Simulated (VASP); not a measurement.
Calculation: PBE GGA, VASP's PBE PAW potentials (set 64) (plane waves; VASP 6.6.1).

The input files of a VASP run:

### INCAR
```
! general
SYSTEM   =  TiS2
PREC     =  Accurate
ENCUT    =  400
LREAL    =  F
LASPH    =  T

! electronic loop
EDIFF    =  1E-7
NELM     =  100
ALGO     =  Normal
LMAXMIX  =  4

! smearing
ISMEAR   =  -5

! functional
GGA      =  PE

! ions
ISIF     =  2

! output
LWAVE    =  F
LCHARG   =  T
LORBIT   =  11
NEDOS    =  601

! other
LEFG     =  T
```

**POSCAR**
```
TiS2
6.1455740
  0.2772097250  -0.4801413885   0.0000000000
  0.2772097250   0.4801413885   0.0000000000
  0.0000000000   0.0000000000   0.9999999247
Ti S
1 2
Cartesian
  0.0000000000   0.0000000000   0.0000000000
  0.2772097250   0.1600474496   0.2317725165
  0.2772097250  -0.1600474496   0.7682274082
```

**KPOINTS**
```
Automatic mesh
0
Gamma
12 12 6
0 0 0
```

POTCAR, in this order: Ti_sv S (PBE.64 set). Program: vasp_std.

The run wrote:

OUTCAR:
```
 ion  position               nearest neighbor table
   1  0.000  0.000  0.000-   2 2.43   3 2.43   3 2.43   2 2.43   3 2.43   2 2.43
   2  0.333  0.667  0.232-   1 2.43   1 2.43   1 2.43
   3  0.667  0.333  0.768-   1 2.43   1 2.43   1 2.43
  LATTYP: Found a hexagonal cell.
 ALAT       =     3.4072260785
 C/A-ratio  =     1.8036882190
 Subroutine PRICEL returns:
 Original cell was already a primitive cell.
 Subroutine GETGRP returns: Found 12 space group operations
The static configuration has the point symmetry D_3d.
The dynamic configuration has the point symmetry D_3d.
 Subroutine INISYM returns: Found 12 space group operations
 Subroutine IBZKPT returns following result:
 Found    100 irreducible k-points:

 Following reciprocal coordinates:
            Coordinates               Weight
  0.000000  0.000000  0.000000      1.000000
  0.083333  0.000000  0.000000      6.000000
  0.166667  0.000000  0.000000      6.000000
  0.250000  0.000000  0.000000      6.000000
  0.333333  0.000000  0.000000      6.000000
  0.416667  0.000000  0.000000      6.000000
  0.500000  0.000000  0.000000      3.000000
  0.083333  0.083333  0.000000      6.000000
  0.166667  0.083333  0.000000     12.000000
  0.250000  0.083333  0.000000     12.000000
  0.333333  0.083333  0.000000     12.000000
  0.416667  0.083333  0.000000     12.000000
  0.166667  0.166667  0.000000      6.000000
  0.250000  0.166667  0.000000     12.000000
  0.333333  0.166667  0.000000     12.000000
  0.416667  0.166667  0.000000      6.000000
  0.250000  0.250000  0.000000      6.000000
  0.333333  0.250000  0.000000     12.000000
  0.333333  0.333333  0.000000      2.000000
  0.000000  0.000000  0.166667      2.000000
  0.083333  0.000000  0.166667      6.000000
  0.000000  0.083333  0.166667      6.000000
...
```

OSZICAR:
```
       N       E                     dE             d eps       ncg     rms          rms(c)
DAV:   1     0.184584165770E+03    0.18458E+03   -0.10263E+04  3200   0.124E+03
DAV:   2    -0.635381795983E+01   -0.19094E+03   -0.18932E+03  3696   0.343E+02
DAV:   3    -0.233606652902E+02   -0.17007E+02   -0.16944E+02  4832   0.995E+01
DAV:   4    -0.238024384725E+02   -0.44177E+00   -0.44163E+00  4296   0.161E+01
DAV:   5    -0.238209134114E+02   -0.18475E-01   -0.18474E-01  5040   0.274E+00    0.147E+01
DAV:   6    -0.210319349254E+02    0.27890E+01   -0.41476E+01  4424   0.524E+01    0.115E+01
DAV:   7    -0.202484248846E+02    0.78351E+00   -0.21358E+01  4536   0.331E+01    0.584E+00
DAV:   8    -0.200444739398E+02    0.20395E+00   -0.46241E+00  4040   0.168E+01    0.314E+00
DAV:   9    -0.199548744075E+02    0.89600E-01   -0.69210E-01  4272   0.639E+00    0.631E-01
DAV:  10    -0.199546680293E+02    0.20638E-03   -0.22008E-02  3632   0.127E+00    0.390E-01
DAV:  11    -0.199589175359E+02   -0.42495E-02   -0.24241E-02  4848   0.107E+00    0.418E-01
DAV:  12    -0.199550370274E+02    0.38805E-02   -0.18575E-02  4728   0.952E-01    0.763E-02
DAV:  13    -0.199551921865E+02   -0.15516E-03   -0.25232E-04  3568   0.133E-01    0.538E-02
DAV:  14    -0.199550410975E+02    0.15109E-03   -0.25185E-04  5080   0.112E-01    0.129E-02
DAV:  15    -0.199550274870E+02    0.13611E-04   -0.12291E-05  3528   0.250E-02    0.848E-03
DAV:  16    -0.199550247673E+02    0.27196E-05   -0.15534E-06  4768   0.708E-03    0.522E-03
DAV:  17    -0.199550223918E+02    0.23756E-05   -0.24145E-07  2968   0.374E-03    0.354E-03
DAV:  18    -0.199550236071E+02   -0.12153E-05   -0.54385E-08  2264   0.204E-03    0.909E-04
DAV:  19    -0.199550245012E+02   -0.89406E-06   -0.29437E-08  2032   0.100E-03    0.481E-04
DAV:  20    -0.199550250602E+02   -0.55907E-06   -0.11761E-08  1840   0.685E-04    0.197E-04
DAV:  21    -0.199550253455E+02   -0.28531E-06   -0.53019E-09  1816   0.394E-04    0.487E-05
DAV:  22    -0.199550252895E+02    0.56081E-07   -0.13928E-09  1696   0.266E-04
   1 F= -.19955025E+02 E0= -.19955025E+02  d E =0.000000E+00
```

**OUTCAR**
```
------------------------ aborting loop because EDIFF is reached ----------------------------------------
  FORCE on cell =-STRESS in cart. coord.  units (eV):
  Direction    XX          YY          ZZ          XY          YZ          ZX
  --------------------------------------------------------------------------------------
  Total        0.0835294      0.0835294     -0.0552502      0.0000000      0.0000000      0.0000000
  in kB        2.1659828      2.1659833     -1.4326810      0.0000000      0.0000000      0.0000000
  external PRESSURE =       0.9664284 kB  Pullay stress =       0.0000000 kB
  volume of cell :       61.79
      direct lattice vectors                 reciprocal lattice vectors
     1.703612878 -2.950744433  0.000000000     0.293493907 -0.169448765  0.000000000
     1.703612878  2.950744433  0.000000000     0.293493907  0.169448765  0.000000000
     0.000000000  0.000000000  6.145573537     0.000000000  0.000000000  0.162718743
  FREE ENERGIE OF THE ION-ELECTRON SYSTEM (eV)
  ---------------------------------------------------
  free  energy   TOTEN  =       -19.9550252895 eV

  energy  without entropy=      -19.9550252895  energy(sigma->0) =      -19.95502529

 total charge

# of ion       s       p       d       tot
------------------------------------------
    1        2.187   6.192   1.788  10.167
    2        1.355   2.374   0.000   3.730
    3        1.355   2.374   0.000   3.730
--------------------------------------------------
tot          4.897  10.941   1.788  17.626
```
(Selected blocks of OUTCAR.)

Without a dispersion term in the relaxation, distances and binding between the weakly bound layers, chains or molecules are unreliable, and so is what depends on them. For a metal the tetrahedron method with Blöchl corrections gives inexact stress and forces.

The compound is TiS2 in the 1T layered structure. It was relaxed first, which changed the volume by +8 %.
